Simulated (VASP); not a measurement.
All values below come from optB86b-vdW, VASP's PBE PAW potentials (set 64) (plane waves; VASP).

Input for VASP

File KPOINTS:
```
Automatic mesh
0
Gamma
9 9 9
0 0 0
```

**POSCAR**
```
Ni3Al
1
    3.6115304977     0.0000000000     0.0000000000
    0.0000000000     3.6115304977     0.0000000000
    0.0000000000     0.0000000000     3.6115304977
Al Ni
1 3
Direct
  0.0000000000   0.0000000000   0.0000000000
  0.0000000000   0.5000000000   0.5000000000
  0.5000000000   0.0000000000   0.5000000000
  0.5000000000   0.5000000000   0.0000000000
```

**INCAR**
```
AGGAC = 0.0
ALGO = Normal
EDIFF = 1E-7
ENCUT = 520
GGA = MK
ISIF = 2
ISMEAR = 1
ISPIN = 2
LASPH = .TRUE.
LCHARG = .FALSE.
LMAXMIX = 4
LORBIT = 10
LREAL = .FALSE.
LUSE_VDW = .TRUE.
LWAVE = .FALSE.
MAGMOM = -0.0 0.2 0.2 0.2
NELM = 100
PARAM1 = 0.1234
PARAM2 = 1.0
PREC = Accurate
SIGMA = 0.1
SYSTEM = Ni3Al
```

POTCAR, in this order: Al Ni (PBE.64 set). Program: vasp_std.

Output

OUTCAR:
```
 ion  position               nearest neighbor table
   1  0.000  0.000  0.000-   2 2.55   3 2.55   4 2.55   2 2.55   3 2.55   2 2.55   4 2.55   2 2.55
                             3 2.55   4 2.55   3 2.55   4 2.55
   2  0.000  0.500  0.500-   1 2.55   3 2.55   4 2.55   1 2.55   4 2.55   1 2.55   3 2.55   1 2.55
                             3 2.55   4 2.55   4 2.55   3 2.55
   3  0.500  0.000  0.500-   1 2.55   2 2.55   4 2.55   1 2.55   4 2.55   2 2.55   4 2.55   4 2.55
                             1 2.55   2 2.55   1 2.55   2 2.55
   4  0.500  0.500  0.000-   1 2.55   2 2.55   3 2.55   2 2.55   3 2.55   1 2.55   3 2.55   3 2.55
                             1 2.55   2 2.55   2 2.55   1 2.55
  LATTYP: Found a simple cubic cell.
 ALAT       =     3.6115304977
 Subroutine PRICEL returns:
 Original cell was already a primitive cell.
 Subroutine GETGRP returns: Found 48 space group operations
The static configuration has the point symmetry O_h .
The dynamic configuration has the point symmetry O_h .
The overall configuration has the point symmetry O_h .
 Subroutine INISYM returns: Found 48 space group operations
 Subroutine IBZKPT returns following result:
 Found     35 irreducible k-points:

 Following reciprocal coordinates:
            Coordinates               Weight
  0.000000  0.000000  0.000000      1.000000
  0.111111  0.000000  0.000000      6.000000
  0.222222  0.000000  0.000000      6.000000
  0.333333  0.000000  0.000000      6.000000
  0.444444  0.000000  0.000000      6.000000
  0.111111  0.111111  0.000000     12.000000
  0.222222  0.111111  0.000000     24.000000
  0.333333  0.111111  0.000000     24.000000
  0.444444  0.111111  0.000000     24.000000
  0.222222  0.222222  0.000000     12.000000
  0.333333  0.222222  0.000000     24.000000
  0.444444  0.222222  0.000000     24.000000
  0.333333  0.333333  0.000000     12.000000
  0.444444  0.333333  0.000000     24.000000
  0.444444  0.444444  0.000000     12.000000
  0.111111  0.111111  0.111111      8.000000
  0.222222  0.111111  0.111111     24.000000
  0.333333  0.111111  0.111111     24.000000
  0.444444  0.111111  0.111111     24.000000
  0.222222  0.222222  0.111111     24.000000
  0.333333  0.222222  0.111111     48.000000
  0.444444  0.222222  0.111111     48.000000
  0.333333  0.333333  0.111111     24.000000
  0.444444  0.333333  0.111111     48.000000
  0.444444  0.444444  0.111111     24.000000
  0.222222  0.222222  0.222222      8.000000
  0.333333  0.222222  0.222222     24.000000
  0.444444  0.222222  0.222222     24.000000
  0.333333  0.333333  0.222222     24.000000
  0.444444  0.333333  0.222222     48.000000
  0.444444  0.444444  0.222222     24.000000
  0.333333  0.333333  0.333333      8.000000
  0.444444  0.333333  0.333333     24.000000
  0.444444  0.444444  0.333333     24.000000
  0.444444  0.444444  0.444444      8.000000
   k-points           NKPTS =     35   k-points in BZ     NKDIM =     35   number of bands    NBANDS=     20
   number of dos      NEDOS =    301   number of ions     NIONS =      4
   total plane-waves  NPLWV =  21952
   dimension x,y,z NGX =    28 NGY =   28 NGZ =   28
   dimension x,y,z NGXF=    56 NGYF=   56 NGZF=   56
   ions per type =               1   3
   PREC   = accura    normal or accurate (medium, high low for compatibility)
   ISTART =      0    job   : 0-new  1-cont  2-samecut
   ICHARG =      2    charge: 1-file 2-atom 10-const
   ISPIN  =      2    spin polarized calculation?
   LNONCOLLINEAR =      F non collinear calculations
   LSORBIT =      F    spin-orbit coupling
   INIWAV =      1    electr: 0-lowe 1-rand  2-diag
   ENCUT  =  520.0 eV  38.22 Ry    6.18 a.u.   6.72  6.72  6.72*2*pi/ulx,y,z
   NELM   =    100;   NELMIN=  2; NELMDL= -5     # of ELM steps
   EDIFF  = 0.1E-06   stopping-criterion for ELM
   LREAL  =      F    real-space projection
...
```

**OSZICAR**
```
       N       E                     dE             d eps       ncg     rms          rms(c)
DAV:   1     0.199388256472E+03    0.19939E+03   -0.14647E+04  2816   0.206E+03
DAV:   2    -0.614345736009E+01   -0.20553E+03   -0.19848E+03  2808   0.368E+02
DAV:   3    -0.165577956684E+02   -0.10414E+02   -0.94620E+01  3096   0.109E+02
DAV:   4    -0.168058193831E+02   -0.24802E+00   -0.24589E+00  3196   0.156E+01
DAV:   5    -0.168136544733E+02   -0.78351E-02   -0.78281E-02  3372   0.259E+00    0.187E+01
DAV:   6    -0.183805445730E+02   -0.15669E+01   -0.75627E+01  3168   0.140E+02    0.215E+01
DAV:   7    -0.128764747242E+02    0.55041E+01   -0.21705E+01  3116   0.758E+01    0.199E+00
DAV:   8    -0.128746488732E+02    0.18259E-02   -0.51517E-01  3052   0.589E+00    0.142E+00
DAV:   9    -0.128538977556E+02    0.20751E-01   -0.53872E-02  3628   0.331E+00    0.740E-01
DAV:  10    -0.128546958109E+02   -0.79806E-03   -0.15927E-03  3136   0.431E-01    0.732E-01
DAV:  11    -0.128548440623E+02   -0.14825E-03   -0.66192E-05  4052   0.748E-02    0.738E-01
DAV:  12    -0.128497547247E+02    0.50893E-02   -0.34518E-03  3348   0.979E-01    0.670E-01
DAV:  13    -0.128494845448E+02    0.27018E-03   -0.41083E-02  3360   0.341E+00    0.945E-01
DAV:  14    -0.128468781230E+02    0.26064E-02   -0.76617E-03  3360   0.174E+00    0.540E-01
DAV:  15    -0.128464040924E+02    0.47403E-03   -0.38893E-03  3428   0.101E+00    0.294E-01
DAV:  16    -0.128464937463E+02   -0.89654E-04   -0.49184E-04  3344   0.438E-01    0.172E-01
DAV:  17    -0.128464848911E+02    0.88552E-05   -0.46101E-05  3716   0.990E-02    0.535E-02
DAV:  18    -0.128464947706E+02   -0.98795E-05   -0.78708E-05  3536   0.148E-01    0.465E-02
DAV:  19    -0.128464808934E+02    0.13877E-04   -0.58190E-05  3332   0.143E-01    0.916E-03
DAV:  20    -0.128464818692E+02   -0.97577E-06   -0.29825E-06  3224   0.334E-02    0.194E-03
DAV:  21    -0.128464817442E+02    0.12496E-06   -0.83601E-08  1616   0.408E-03    0.104E-03
DAV:  22    -0.128464817328E+02    0.11486E-07   -0.14367E-07  1640   0.715E-03
   1 F= -.12846482E+02 E0= -.12846375E+02  d E =-.318864E-03  mag=    -0.0002
```

**OUTCAR**
```
------------------------ aborting loop because EDIFF is reached ----------------------------------------
  FORCE on cell =-STRESS in cart. coord.  units (eV):
  Direction    XX          YY          ZZ          XY          YZ          ZX
  --------------------------------------------------------------------------------------
  Total       -2.9200493     -2.9200493     -2.9200493      0.0000000      0.0000000      0.0000000
  in kB      -99.3177592    -99.3177592    -99.3177592      0.0000000      0.0000000      0.0000000
  external PRESSURE =     -99.3177592 kB  Pullay stress =       0.0000000 kB
  volume of cell :       47.11
      direct lattice vectors                 reciprocal lattice vectors
     3.611530498  0.000000000  0.000000000     0.276890919  0.000000000  0.000000000
     0.000000000  3.611530498  0.000000000     0.000000000  0.276890919  0.000000000
     0.000000000  0.000000000  3.611530498     0.000000000  0.000000000  0.276890919
 POSITION                                       TOTAL-FORCE (eV/Angst)
 -----------------------------------------------------------------------------------
      0.00000      0.00000      0.00000         0.000000      0.000000      0.000000
      0.00000      1.80577      1.80577         0.000000      0.000000      0.000000
      1.80577      0.00000      1.80577         0.000000      0.000000      0.000000
      1.80577      1.80577      0.00000         0.000000      0.000000      0.000000
 -----------------------------------------------------------------------------------
    total drift:                                0.000000      0.000000      0.000000
  FREE ENERGIE OF THE ION-ELECTRON SYSTEM (eV)
  ---------------------------------------------------
  free  energy   TOTEN  =       -12.8464817328 eV

  energy  without entropy=      -12.8461628692  energy(sigma->0) =      -12.84637544

 total charge

# of ion       s       p       d       tot
------------------------------------------
    1        0.402   0.373   0.000   0.775
    2        0.477   0.477   8.381   9.335
    3        0.477   0.477   8.381   9.335
    4        0.477   0.477   8.381   9.335
--------------------------------------------------
tot          1.834   1.803  25.143  28.780

 magnetization (x)

# of ion       s       p       d       tot
------------------------------------------
    1        0.000   0.000   0.000   0.000
    2        0.000   0.000  -0.000  -0.000
    3        0.000   0.000  -0.000  -0.000
    4        0.000   0.000  -0.000  -0.000
--------------------------------------------------
tot          0.000   0.000  -0.001  -0.001
```
(Selected blocks of OUTCAR.)

The compound is Ni3Al in the L1_2 structure. This cell is one point of a volume scan, at 1.06 of the reference volume. The run started from small moments of 0.2 μB on each Ni and ended non-magnetic. Ni3Al is a weak itinerant ferromagnet, and expansion favours its moment, so this may not be the lowest state: a run from larger starting moments would be needed to tell.
